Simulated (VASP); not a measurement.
A 63-atom supercell of GaP (zinc blende) holds Ga vacancy in charge state -2. It is relaxed twice, with the total moment held at 1 and at 3 μB. Method: PBE GGA, VASP's PBE PAW potentials (set 64) (plane waves; VASP). Run with PREC = Normal, LREAL = Auto, ISYM = 0, NELECT = 255.0, EDIFF = 1E-5, 400 eV cut-off, 1×1×1 Γ-centred mesh, Gaussian smearing of 0.050 eV, potentials Ga P.

The cell is charged, with a uniform compensating background. The supercell is sampled at Γ alone, which is coarse: total energies, pressure and levels can be off, energies of defects by several tenths of an eV.

### Question
Which spin state lies lower, and by how much?

### Answer
The state with 1 μB lies lower, by 1.16 eV. At this charge the vacancy's levels hold a single hole, so 3 μB can be reached only by raising an electron to the conduction-band edge. The difference is thus mainly the cost of that excitation, not a splitting between two spin arrangements of the vacancy's own levels.

The cell is a supercell with a defect, built from GaP (zinc blende).
